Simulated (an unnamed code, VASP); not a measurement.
# Cross-check of InAs between VASP and the unnamed code, part 3 of 3

Wanted: the spread between two codes on one cell, functional and k mesh. The cell is taken from a series of runs on this material, whose earlier steps may have relaxed, scaled, displaced or heated it; both programs get it as it stands.

VASP 6.6.1 and the unnamed code.

So far: Starting point; VASP: zone-centre phonons, PBE, pair 1; the unnamed code: zone-centre phonons, PBE, pair 1; Comparison; the unnamed code: zone-centre phonons, PBE, pair 2; VASP: zone-centre phonons, PBE, pair 2.

### Step 8. The unnamed code: zone-centre phonons, PBE, pair 3

Level of this step: the unnamed code beside VASP: Kohn-Sham DFT, plane waves, PBE (unnamed code).

Second derivatives magnify differences that forces hide, and they need a tight electronic threshold.

The cell is taken from a series of runs on this material, whose earlier steps may have relaxed, scaled, displaced or heated it; both programs get it as it stands.

input.yaml reads:

```yaml
crystal:
  lattice:
    - [4.3172440441, 0.0, 0.0]
    - [-2.1586220221, 3.7766091076, 0.0]
    - [0.0, 0.0, 25.0]
  atoms:
    - { symbol: In, position: [0.33396446, 0.6679289199, 0.4133925173] }
    - { symbol: As, position: [0.66603554, 0.3320710801, 0.3866074827] }
  periodic: [true, true, false]
kpoints:
  mp_grid: { grid: [9, 9, 1] }
hamiltonian:
  xc: pbe
  pseudopotentials: { kind: paw, paw: { folder: soft_1 } }
scf:
  occupations: { method: fixed }
output:
  eigenvalues: true
phonons:
  method: dfpt
```

The run is started by

```bash
$ dft run input.yaml --threads 8 --pin off --max-ram 16384MiB --backend cpu --events-out ev --progress --plain --runs-dir out
```

Numbers of over 12 decimals in the logs are rounded to 6 here.

The program printed:

```text
[...]
Crystal: 2 atoms, lattice volume = 407.614 Å³
Basis set: ecut = 420 eV, 7993 PW (Γ), exchange–correlation on 60×60×360 points (8 copies of the dense FFT grid, shifted against one another)
Bands: 18, of which v1, the nominal top of the filled ones, is band 14 counted from 1 (13 counted from 0)
Symmetry: 2 space group operations
k-points: 25 of 81 (time reversal used)
[...]
k-point 2: bands = [... 10 lower, -15.0386, -8.1998, -6.1829, -5.5577, -2.7363, -1.6381 (-1.6381°), -0.2192, 0.2713]
  k-point 24: bands = [... 10 lower, -14.4744, -9.4674, -6.8671, -5.5755, -2.7621, -0.5545 (-0.5545°), -0.1283, 0.8917]
  ° read free of the cell's end (the report's vacuum.weakly_bound_levels)
[...]
ASR residual: 1.392e-4 → 0.000e0 eV/Å²; symmetrization residual: 3.538e-5 eV/Å²
  ASR residual per site (eV/Å²): 5.54e-5 1.39e-4
  Γ frequencies (cm⁻¹): 0.00 0.00 0.00 121.72 225.72 225.91
[...]
[key lines of the parts left out:]
SCF converged after 10 iterations
Free energy (F): -10453.738483 eV
Fermi energy:    -4.964528 eV
```

Elapsed: 13 s, on 8 threads of Intel Xeon Platinum 8581C at 2.30GHz (Emerald Rapids), shared host; peak memory 1.4 GiB.

### Step 9. VASP: zone-centre phonons, PBE, pair 3

The same cell, functional and mesh now go to VASP, with its own data sets.

INCAR reads:

```
SYSTEM = InAs
PREC = Accurate
ENCUT = 500
EDIFF = 1E-08
NELM = 120
ISMEAR = 0
SIGMA = 0.01
LREAL = .FALSE.
ALGO = Normal
GGA = PE
NBANDS = 15
LORBIT = 11
LWAVE = .FALSE.
LCHARG = .FALSE.
ISIF = 2
IBRION = 8
LASPH = .TRUE.
GGA_COMPAT = .FALSE.
EFERMI = MIDGAP
NELMDL = -8
KPAR = 2
```

POSCAR reads:

```
InAs
1.0
    4.3172440441      0.0000000000      0.0000000000
   -2.1586220221      3.7766091076      0.0000000000
    0.0000000000      0.0000000000     25.0000000000
In As
1 1
Direct
    0.3339644600      0.6679289199      0.4133925173
    0.6660355401      0.3320710801      0.3866074827
```

KPOINTS reads:

```
Automatic mesh
0
Gamma
9 9 1
0 0 0
```

Potentials, in the order of the species: In_d and As (PBE family, release 64).

The run is started by

```bash
$ mpirun -np 2 vasp_std
```

The program printed:

```text
[... set-up lines as in an earlier step ...]
 entering main loop
       N       E                     dE             d eps       ncg     rms          rms(c)
DAV:   1     0.112030306700E+03    0.11203E+03   -0.62400E+03   822   0.789E+02
DAV:   2     0.406257216285E+01   -0.10797E+03   -0.10453E+03   904   0.208E+02
DAV:   3    -0.696554351309E+01   -0.11028E+02   -0.10954E+02   955   0.765E+01
DAV:   4    -0.735723570364E+01   -0.39169E+00   -0.39125E+00   932   0.190E+01
[...]
DAV:  28    -0.691687547790E+01   -0.38501E-07    0.24075E-10   711   0.720E-05    0.173E-05
DAV:  29    -0.691687548804E+01   -0.10134E-07    0.60486E-10   704   0.451E-05    0.133E-05
DAV:  30    -0.691687549308E+01   -0.50377E-08    0.75625E-10   739   0.309E-05
   1 F= -.69168755E+01 E0= -.69168755E+01  d E =0.000000E+00
 Linear response reoptimize wavefunctions to high precision
DAV:   1    -0.691687549511E+01   -0.20359E-08    0.80028E-10   620   0.193E-05
DAV:   2    -0.691687549516E+01   -0.47294E-10    0.81059E-10   837   0.100E-05
 Linear response DOF=           6
 Linear response progress:
[...]
RMM:  11    -0.449416566792E-01   -0.34746E-07    0.15923E-07  1593   0.163E-04    0.336E-05
RMM:  12    -0.449417874513E-01   -0.13077E-06   -0.45863E-08  1446   0.731E-05    0.202E-05
RMM:  13    -0.449417853799E-01    0.20714E-08    0.33452E-08  1627   0.317E-05    0.929E-06
 first order change of Fermi-energy  -0.11058E+01
 force on displaced ion       2 direction 2 :   0.000  -8.510  -0.032
 Linear response progress:
  Degree of freedom:   6/  6
       N       E                     dE             d eps       ncg     rms          rms(c)
RMM:   1    -0.600144774915E-01   -0.60014E-01    0.68334E-02  1489   0.121E+00
RMM:   2    -0.591638677559E-01    0.85061E-03    0.87636E-04  1257   0.358E-01    0.649E-02
RMM:   3    -0.594753334681E-01   -0.31147E-03   -0.89255E-04  1448   0.152E-01    0.287E-02
RMM:   4    -0.594982639831E-01   -0.22931E-04   -0.68162E-05  1533   0.541E-02    0.137E-02
[...]
RMM:   9    -0.594753305326E-01   -0.14059E-06   -0.48719E-08  1442   0.954E-04    0.265E-03
RMM:  10    -0.594745426688E-01    0.78786E-06   -0.50560E-07  1423   0.224E-03    0.918E-04
RMM:  11    -0.594745377816E-01    0.48873E-08   -0.12182E-08  1499   0.896E-04    0.578E-04
 first order change of Fermi-energy  -0.18674E+01
 force on displaced ion       2 direction 3 :   0.000  -0.024  -2.465
 Linear response finished
```

From OUTCAR (step 9):

```text
  Total        0.4050602      0.1712575     -0.0070980     -0.0000000      0.0000622     -0.0000000
  in kB        1.5921411      0.6731493     -0.0278997     -0.0000000      0.0002444     -0.0000000
  external PRESSURE =       0.7457969 kB  Pullay stress =       0.0000000 kB

 POSITION                                       TOTAL-FORCE (eV/Angst)
 -----------------------------------------------------------------------------------
      0.00000      2.52251     10.33481        -0.000000      0.000403      0.008693
      2.15862      1.25410      9.66519         0.000000     -0.000403     -0.008693
 -----------------------------------------------------------------------------------
    total drift:                               -0.000000      0.000406      0.000126

[... 1 part as in an earlier step ...]

[... 1 further part left out ...]
```

### Step 10. Differences

What differs besides the data sets and the points named for the pairs above, as far as they apply: the data sets hold 28 valence electrons in the unnamed code (on its PAW soft_1 files) and 18 in VASP. Total energies have different zeros and are not compared.

Compared:

```
             quantity  unnamed  VASP  difference
optical mode 1 (cm⁻¹)   121.7  121.4     +0.24 %
optical mode 2 (cm⁻¹)   225.7  225.9     -0.07 %
optical mode 3 (cm⁻¹)   225.9  225.9     +0.02 %
```

Modes are paired by rising frequency, not by their patterns, so a pair may set unlike modes beside each other; they are those without the splitting of longitudinal modes. Where the cell holds vacuum, a pressure given here is an average over it and none of the material.

### Step 11. What came out

```
r.m.s. difference of the optical zone-centre modes, each program's sorted by frequency (zone-centre phonons, PBE, pair 1) : 0.23 cm⁻¹
r.m.s. difference of the optical zone-centre modes, each program's sorted by frequency (zone-centre phonons, PBE, pair 2) : 0.22 cm⁻¹
r.m.s. difference of the optical zone-centre modes, each program's sorted by frequency (zone-centre phonons, PBE, pair 3) : 0.19 cm⁻¹
```

What this shows: The r.m.s. difference of the optical zone-centre modes, each program's sorted by frequency is 0.23 cm⁻¹ (zone-centre phonons, PBE, pair 1). The data sets hold unlike numbers of valence electrons (28 in the unnamed code and 18 in VASP), so part of the differences may come from the potentials. 1 further pair of this series is not shown here. Such differences can come from data sets, numerical settings and the points named under the comparisons, not from the functional's error against experiment.

[Lines on the potential files, build, host, timing and source positions are cut from VASP's logs without a mark.]

[Logs are printed without paths, hosts, clocks, repeated set-up lines and the standing remarks that a program may print on its own settings, such as how far it seeks lower states.]

[Hosts, paths, dates, database ids (printed as entryN), source tags and the programs' standing remarks are cut or masked in the printed files.]

[VASP runs that did not converge can be left out without a line of their own.]
